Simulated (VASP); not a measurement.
Consider the following.

```
CELL_PARAMETERS angstrom
      0.00000     2.25792     2.25792
      2.25792     0.00000     2.25792
      2.25792     2.25792     0.00000
ATOMIC_POSITIONS crystal
  Nb 0.00000 0.00000 0.00000
  C  0.50000 0.50000 0.50000
```

These are optB86b-vdW, VASP's PBE PAW potentials (set 64) (plane waves; VASP 6.6.1) values and carry that method's errors. Numerical set-up: 520 eV cut-off, 14×14×14 Γ-centred mesh, first-order Methfessel-Paxton smearing of 0.10 eV, potentials Nb_sv C.

### Question
Give the stress tensor in GPa (positive for a compressed cell).

### Answer

```
-8.53   0.00   0.00
 0.00  -8.53   0.00
 0.00   0.00  -8.53
```
The pressure is its mean diagonal, -8.53 GPa.

The compound is NbC in the rock salt structure. This cell is one point of a volume scan, at 1.03 of the reference volume. The electron count is odd and the run is not spin-polarised, which forces a metal.
